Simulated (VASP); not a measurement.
Data:

```yaml
crystal:
  lattice:
    - [2.27701, -3.92466, 0.00000]
    - [2.27701, 3.92466, 0.00000]
    - [0.00000, 0.00000, 4.55368]
  atoms:
    - { symbol: Ga, position: [0.15490, 0.84510, 0.91900] }
    - { symbol: Ga, position: [0.34510, 0.65490, 0.41900] }
    - { symbol: Ga, position: [0.65490, 0.34510, 0.58100] }
    - { symbol: Ga, position: [0.86216, 0.17196, 0.08100] }
```

These are PBE GGA, VASP's PBE PAW potentials (set 64) (plane waves; VASP 6.6.1) values and carry that method's errors. Settings: 400 eV cut-off, 7×7×6 Γ-centred mesh, first-order Methfessel-Paxton smearing of 0.10 eV, potentials Ga_d.

### Question
Give the force on each atom (eV/Å).

### Answer

| atom | Fx | Fy | Fz |
|---|---|---|---|
| Ga1 | 0.106 | 0.007 | -0.003 |
| Ga2 | 0.163 | 0.007 | 0.027 |
| Ga3 | -0.093 | -0.011 | -0.007 |
| Ga4 | -0.176 | -0.002 | -0.018 |

### Question
Give the stress tensor in GPa (positive for a compressed cell).

### Answer

```
-0.36  -0.07   0.23
-0.07  -1.09  -0.04
 0.23  -0.04   0.38
```
The pressure is its mean diagonal, -0.36 GPa.

The compound is Ga in the alpha structure. The cell was not relaxed at this level, atoms are displaced from their ideal sites.
